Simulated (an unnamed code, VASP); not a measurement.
# Cross-check of W (W(111) monolayer) between VASP and the unnamed code, part 2 of 2

Aim: how closely do two programs agree when they are given the same cell, functional and k mesh? The cell is taken from a series of runs on this material, whose earlier steps may have relaxed, scaled, displaced or heated it; both programs get it as it stands.

VASP 6.6.1 and the unnamed code.

So far: Starting point; the unnamed code: single point, PBE, pair 1; VASP: single point, PBE, pair 1; Comparison; VASP: single point, PBE, pair 2; the unnamed code: single point, PBE, pair 2.

## (8) VASP: single point, PBE, pair 3

Level of this step: PBE; plane waves and PAW (W) (VASP).

A single point takes one fixed geometry, so differences don't come from the geometry; what else differs is listed under the comparison. This pair takes another cell of the material, with 3 atoms against 2 for the pair before.

INCAR

```
SYSTEM = W
PREC = Accurate
ENCUT = 520
EDIFF = 1E-06
NELM = 120
ISMEAR = -1
SIGMA = 0.1
LREAL = .FALSE.
ALGO = Normal
GGA = PE
NBANDS = 15
LASPH = .TRUE.
LORBIT = 11
LWAVE = .FALSE.
LCHARG = .FALSE.
ISIF = 2
LDIPOL = .TRUE.
IDIPOL = 3
DIPOL = 0.5 0.5 0.5
LVHAR = .TRUE.
GGA_COMPAT = .FALSE.
NELMDL = -8
KPAR = 2
```

POSCAR

```
W
1.0
    4.4689148571      0.0000000000      0.0000000000
    2.2344574285      3.8701937936      0.0000000000
    0.0000000000      0.0000000000     19.8244268506
W
3
Direct
    0.3333333334      0.3333333333      0.4539853822
    0.6666666667      0.6666666666      0.5000000000
    0.0000000000      0.9999999999      0.5460146178
```

KPOINTS

```
Automatic mesh
0
Gamma
11 11 1
0 0 0
```

Potentials, in the order of the species: W (PBE family, release 64).

Command:

```sh
> mpirun -np 2 vasp_std
```

Numbers of over 12 decimals in the logs are rounded to 6 here.

The program printed:

```text
[banner, memory and clock lines left out]
running    2 mpi-ranks, on    1 nodes
[...]
LDA part: xc-table for (Slater+PW92), standard interpolation
 POSCAR, INCAR and KPOINTS ok, starting setup
[...]
entering main loop
       N       E                     dE             d eps       ncg     rms          rms(c)
DAV:   1     0.800639514137E+02    0.80064E+02   -0.51254E+03   480   0.824E+02
DAV:   2    -0.162629431243E+02   -0.96327E+02   -0.85520E+02   804   0.126E+02
DAV:   3    -0.327087874781E+02   -0.16446E+02   -0.15882E+02   670   0.607E+01
DAV:   4    -0.334714422844E+02   -0.76265E+00   -0.74783E+00   765   0.143E+01
[...]
DAV:  25    -0.301277233980E+02   -0.47587E-05   -0.21840E-07   303   0.198E-03    0.409E-04
DAV:  26    -0.301277270775E+02   -0.36795E-05   -0.29034E-07   359   0.161E-03    0.869E-04
DAV:  27    -0.301277278366E+02   -0.75908E-06   -0.49297E-08   240   0.127E-03
   1 F= -.30127728E+02 E0= -.30045136E+02  d E =-.165184E+00
```

OUTCAR, selected parts (step 8):

```text
  Total      -15.1114967    -15.1114967     -5.3332542      0.0000000      0.0000000      0.0000000
  in kB      -70.6126696    -70.6126696    -24.9211130      0.0000000      0.0000000      0.0000000
  external PRESSURE =     -55.3821507 kB  Pullay stress =       0.0000000 kB

 POSITION                                       TOTAL-FORCE (eV/Angst)
 -----------------------------------------------------------------------------------
      2.23446      1.29006      9.00000        -0.000000      0.000000      2.910596
      4.46891      2.58013      9.91221         0.000000     -0.000000     -0.000000
      2.23446      3.87019     10.82443         0.000000     -0.000000     -2.910596
 -----------------------------------------------------------------------------------
    total drift:                                0.000000      0.000000     -0.000000

  FREE ENERGIE OF THE ION-ELECTRON SYSTEM (eV)
  ---------------------------------------------------
  free  energy   TOTEN  =       -30.1277278366 eV

  energy  without entropy=      -29.9625438695  energy(sigma->0) =      -30.04513585

[... 3 further parts left out ...]
[key lines of the parts left out:]
E-fermi :  -2.4398
```

## (9) the unnamed code: single point, PBE, pair 3

The same cell, functional, mesh and smearing now go to the unnamed code, which takes its cutoff from its data sets.

The cell is taken from a series of runs on this material, whose earlier steps may have relaxed, scaled, displaced or heated it; both programs get it as it stands.

input.yaml

```yaml
crystal:
  lattice:
    - [4.4689148571, 0.0, 0.0]
    - [2.2344574285, 3.8701937936, 0.0]
    - [0.0, 0.0, 19.8244268506]
  atoms:
    - { symbol: W, position: [0.3333333333, 0.3333333333, 0.4539853822] }
    - { symbol: W, position: [0.6666666667, 0.6666666667, 0.5] }
    - { symbol: W, position: [0.0, 0.0, 0.5460146178] }
kpoints:
  mp_grid: { grid: [11, 11, 1] }
hamiltonian:
  xc: pbe
scf:
  occupations: { method: fermi_dirac, width: 0.1 }
  convergence: { dr2_threshold: 1.0e-09 }
efield:
  axis: 3
  dipole_correction: true
  ramp_position: 0.97
  ramp_width: 0.06
output:
  write_potential: true
  write_density: true
  volumetric_format: npy
```

Command:

```sh
> dft run input.yaml --threads 2 --pin off --max-ram 3072MiB --backend cpu --events-out ev --progress --plain --runs-dir out
```

The program printed:

```text
[...]
Crystal: 3 atoms, lattice volume = 342.875 Å³
Basis set: ecut = 420 eV, 6745 PW (Γ)
Bands: 26, of which v1, the nominal top of the filled ones, is band 21 counted from 1 (20 counted from 0)
Symmetry: 6 space group operations
k-points: 16 of 121 (time reversal used)
[...]
k-point 1: bands = [... 17 lower, -1.7922, -1.4706, -1.4437, -0.7354, -0.5635, 0.0310, 0.9198, 1.0751, ... 1 higher]
  k-point 2: bands = [... 17 lower, -1.9819, -1.2379, -1.1420, -0.8303, -0.3483, 0.1290, 0.8091, 1.1232, ... 1 higher]
  k-point 15: bands = [... 17 lower, -1.9917, -1.3192, -1.0959, -0.3956, 0.1252, 0.3182, 0.6802, 0.7134, ... 1 higher]
[key lines of the parts left out:]
SCF converged after 9 iterations
Free energy (F): -31145.692667 eV
Fermi energy:    -0.351232 eV
Dipole field:    D = -0.000001 V/Å  (p = -0.000001 e·Å, saw-weighted, corrected)
Work function:   Φ+ = 4.0977 eV   Φ− = 4.0976 eV
```

The job ended after 22 s (2 threads of Arm Neoverse N1, shared host).

## (10) Comparison

What differs besides the data sets and the points named for the pairs above, as far as they apply: the data sets hold 42 valence electrons in the unnamed code (on its default PAW (the set named soft_2) files) and 18 in VASP. Total energies have different zeros and are not compared.

The two programs side by side:

| quantity | unnamed code | VASP | difference |
| --- | --- | --- | --- |
| work function, lower of the two faces (eV) | 4.10 | 4.12 | -0.03 |
| work function, higher of the two faces (eV) | 4.10 | 4.12 | -0.03 |

Where the cell holds vacuum, a pressure given here is an average over it and none of the material.

## (11) Outcome

| Quantity | Value |
| --- | --- |
| difference in work function, lower of the two faces (single point, PBE, pair 1) | -0.018 eV |
| difference in work function, lower of the two faces (single point, PBE, pair 2) | -0.017 eV |
| difference in work function, lower of the two faces (single point, PBE, pair 3) | -0.027 eV |

**Reading.** The difference in work function, lower of the two faces is -0.018 eV (single point, PBE, pair 1). The data sets hold unlike numbers of valence electrons (14 in the unnamed code and 6 in VASP, 28 in the unnamed code and 12 in VASP and 42 in the unnamed code and 18 in VASP), so part of the differences may come from the potentials. 5 further pairs of this series are not shown here. How closely two codes agree says nothing of how well the functional describes the real material.

[Lines on the potential files, build, host, timing and source positions are cut from VASP's logs without a mark.]

[Logs are printed without paths, hosts, clocks, repeated set-up lines and the standing remarks that a program may print on its own settings, such as how far it seeks lower states.]

[Hosts, paths, dates, database ids (printed as entryN), source tags and the programs' standing remarks are cut or masked in the printed files.]

[VASP runs that did not converge can be left out without a line of their own.]
